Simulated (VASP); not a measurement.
Calculation: r2SCAN meta-GGA, VASP's PBE PAW potentials (set 64) (plane waves; VASP).

The input files of a VASP run:

KPOINTS:
```
Automatic mesh
0
Gamma
5 5 5
0 0 0
```

**INCAR**
```
# general
SYSTEM  = Na2Te
PREC    = Accurate
ENCUT   = 400
LREAL   = F   # projection in real space or not
LASPH   = T   # aspherical one-centre terms

# electronic loop
EDIFF   = 1E-6   # SCF stop (eV)
NELM    = 100   # most electronic steps
ALGO    = Normal   # blocked Davidson
LMAXMIX = 4
LMIXTAU = T

# smearing
ISMEAR  = 0   # Gaussian
SIGMA   = 0.05   # width (eV)

# functional
METAGGA = R2SCAN

# ions
IBRION  = 2   # conjugate gradients
NSW     = 60   # most ionic steps
ISIF    = 3   # ions, shape and volume
EDIFFG  = -0.02   # ionic stop

# output
LWAVE   = F
LCHARG  = F
```

File POSCAR:
```
Na2Te
1.0
  0.0000000000   3.6329800000   3.6329800000
  3.6329800000   0.0000000000   3.6329800000
  3.6329800000   3.6329800000   0.0000000000
Na Te
2 1
direct
  0.2500000000   0.2500000000   0.2500000000
  0.7500000000   0.7500000000   0.7500000000
  0.0000000000   0.0000000000   0.0000000000
```

POTCAR, in this order: Na_pv Te (PBE.64 set). Program: vasp_std.

Output of the run:

### OUTCAR
```
 ion  position               nearest neighbor table
   1  0.250  0.250  0.250-   3 3.15   3 3.15   3 3.15   3 3.15
   2  0.750  0.750  0.750-   3 3.15   3 3.15   3 3.15   3 3.15
   3  0.000  0.000  0.000-   2 3.15   2 3.15   2 3.15   1 3.15   2 3.15   1 3.15   1 3.15   1 3.15
  LATTYP: Found a face centered cubic cell.
 ALAT       =     7.2659600000
 Subroutine PRICEL returns:
 Original cell was already a primitive cell.
 Subroutine GETGRP returns: Found 48 space group operations
The static configuration has the point symmetry O_h .
The dynamic configuration has the point symmetry O_h .
 Subroutine INISYM returns: Found 48 space group operations
 Subroutine IBZKPT returns following result:
 Found     10 irreducible k-points:

 Following reciprocal coordinates:
            Coordinates               Weight
  0.000000  0.000000  0.000000      1.000000
  0.200000  0.000000  0.000000      8.000000
  0.400000  0.000000  0.000000      8.000000
  0.200000  0.200000  0.000000      6.000000
  0.400000  0.200000  0.000000     24.000000
 -0.400000  0.200000  0.000000     24.000000
 -0.200000  0.200000  0.000000     12.000000
  0.400000  0.400000  0.000000      6.000000
...
```

OSZICAR:
```
       N       E                     dE             d eps       ncg     rms          rms(c)
DAV:   1     0.993121985323E+02    0.99312E+02   -0.91782E+03   280   0.113E+03
DAV:   2    -0.306442637665E+02   -0.12996E+03   -0.12856E+03   316   0.318E+02
DAV:   3    -0.376850964566E+02   -0.70408E+01   -0.70295E+01   364   0.865E+01
DAV:   4    -0.377943373421E+02   -0.10924E+00   -0.10922E+00   334   0.117E+01
DAV:   5    -0.377981412438E+02   -0.38039E-02   -0.38039E-02   374   0.210E+00    0.283E+00
DAV:   6    -0.361793357041E+02    0.16188E+01   -0.74760E-01   280   0.984E+00    0.251E+00
DAV:   7    -0.356212263592E+02    0.55811E+00   -0.27770E-01   286   0.674E+00    0.110E+00
DAV:   8    -0.364892588588E+02   -0.86803E+00   -0.59242E-01   280   0.428E+00    0.723E-01
DAV:   9    -0.361595469248E+02    0.32971E+00   -0.86843E-02   292   0.358E+00    0.809E-01
DAV:  10    -0.358964514548E+02    0.26310E+00   -0.52003E-02   280   0.175E+00    0.233E-01
DAV:  11    -0.359029676753E+02   -0.65162E-02   -0.11670E-01   280   0.427E+00    0.143E-01
DAV:  12    -0.359062422517E+02   -0.32746E-02   -0.16577E-03   364   0.447E-01    0.146E-01
DAV:  13    -0.359025905210E+02    0.36517E-02   -0.22457E-03   286   0.591E-01    0.151E-01
DAV:  14    -0.359240050155E+02   -0.21414E-01   -0.31799E-02   280   0.188E+00    0.162E-01
DAV:  15    -0.359137624325E+02    0.10243E-01   -0.37850E-03   280   0.656E-01    0.189E-01
DAV:  16    -0.359139083993E+02   -0.14597E-03   -0.90859E-05   328   0.108E-01    0.194E-01
DAV:  17    -0.359219520325E+02   -0.80436E-02   -0.35059E-03   280   0.574E-01    0.179E-01
DAV:  18    -0.359266310749E+02   -0.46790E-02   -0.17322E-03   280   0.406E-01    0.967E-02
DAV:  19    -0.359265173214E+02    0.11375E-03   -0.86092E-04   280   0.369E-01    0.447E-02
DAV:  20    -0.359264214106E+02    0.95911E-04   -0.94565E-05   286   0.131E-01    0.556E-02
DAV:  21    -0.359264048633E+02    0.16547E-04   -0.12010E-05   310   0.537E-02    0.520E-02
DAV:  22    -0.359264042969E+02    0.56643E-06   -0.23357E-05   286   0.832E-02    0.340E-02
DAV:  23    -0.359264444628E+02   -0.40166E-04   -0.59224E-06   292   0.286E-02    0.296E-02
DAV:  24    -0.359264939336E+02   -0.49471E-04   -0.16452E-05   280   0.470E-02    0.198E-02
DAV:  25    -0.359265019478E+02   -0.80142E-05   -0.10879E-06   224   0.129E-02    0.872E-03
DAV:  26    -0.359265020874E+02   -0.13956E-06   -0.67070E-07   212   0.962E-03
   1 F= -.35926502E+02 E0= -.35926502E+02  d E =-.359265E+02
       N       E                     dE             d eps       ncg     rms          rms(c)
DAV:   1    -0.359278013479E+02   -0.12994E-02   -0.33152E-02   340   0.321E+00    0.227E-01
DAV:   2    -0.359269404864E+02    0.86086E-03   -0.98277E-04   322   0.498E-01    0.117E-01
DAV:   3    -0.359266405735E+02    0.29991E-03   -0.58639E-04   304   0.324E-01    0.347E-02
DAV:   4    -0.359266794724E+02   -0.38899E-04   -0.15494E-05   280   0.349E-02    0.417E-02
DAV:   5    -0.359266263370E+02    0.53135E-04   -0.62366E-06   280   0.270E-02    0.394E-02
DAV:   6    -0.359266162543E+02    0.10083E-04   -0.33935E-06   280   0.183E-02    0.716E-02
DAV:   7    -0.359267005494E+02   -0.84295E-04   -0.21297E-04   280   0.123E-01    0.224E-01
DAV:   8    -0.359267310503E+02   -0.30501E-04   -0.41648E-05   280   0.669E-02    0.123E-01
DAV:   9    -0.359267332010E+02   -0.21507E-05   -0.31266E-06   280   0.157E-02    0.699E-02
DAV:  10    -0.359267347387E+02   -0.15376E-05   -0.91638E-07   200   0.845E-03    0.319E-02
DAV:  11    -0.359267350151E+02   -0.27638E-06   -0.60866E-07   200   0.704E-03
   2 F= -.35926735E+02 E0= -.35926735E+02  d E =-.232928E-03
```

### OUTCAR
```
------------------------ aborting loop because EDIFF is reached ----------------------------------------
  FORCE on cell =-STRESS in cart. coord.  units (eV):
  Direction    XX          YY          ZZ          XY          YZ          ZX
  --------------------------------------------------------------------------------------
  Total       -0.0227704     -0.0227704     -0.0227704      0.0000000     -0.0000000      0.0000000
  in kB       -0.3817385     -0.3817385     -0.3817385      0.0000000     -0.0000000      0.0000000
  external PRESSURE =      -0.3817385 kB  Pullay stress =       0.0000000 kB
  volume of cell :       95.57
      direct lattice vectors                 reciprocal lattice vectors
    -0.000000000  3.628790589  3.628790589    -0.137786953  0.137786953  0.137786953
     3.628790589  0.000000000  3.628790589     0.137786953 -0.137786953  0.137786953
     3.628790589  3.628790589  0.000000000     0.137786953  0.137786953 -0.137786953
 POSITION                                       TOTAL-FORCE (eV/Angst)
 -----------------------------------------------------------------------------------
      1.81440      1.81440      1.81440        -0.000000     -0.000000     -0.000000
      5.44319      5.44319      5.44319         0.000000      0.000000      0.000000
      3.62879      3.62879      7.25758        -0.000000     -0.000000      0.000000
 -----------------------------------------------------------------------------------
    total drift:                                0.000000      0.000000      0.000000
  FREE ENERGIE OF THE ION-ELECTRON SYSTEM (eV)
  ---------------------------------------------------
  free  energy   TOTEN  =       -35.9267350151 eV

  energy  without entropy=      -35.9267350151  energy(sigma->0) =      -35.92673502

 reached required accuracy - stopping structural energy minimisation
```
(Selected blocks of OUTCAR.)

**CONTCAR**
```
Na2Te
   1.00000000000000
    -0.0000000000000000    3.6287905890126178    3.6287905890126178
     3.6287905890126178    0.0000000000000000    3.6287905890126178
     3.6287905890126178    3.6287905890126178    0.0000000000000000
  Na              Te
     2     1
Direct
     0.2500000000000000    0.2500000000000000    0.2500000000000000
     0.7500000000000000    0.7500000000000000    0.7500000000000000
     1.0000000000000000    1.0000000000000000    0.0000000000000000
```

The structure comes from a computed database's Na2Te entry (Fm-3m); how it stands against other phases isn't given here. This run relaxes it. Symmetry was kept, so distortions that lower it aren't found. The start is the result of an earlier pass.
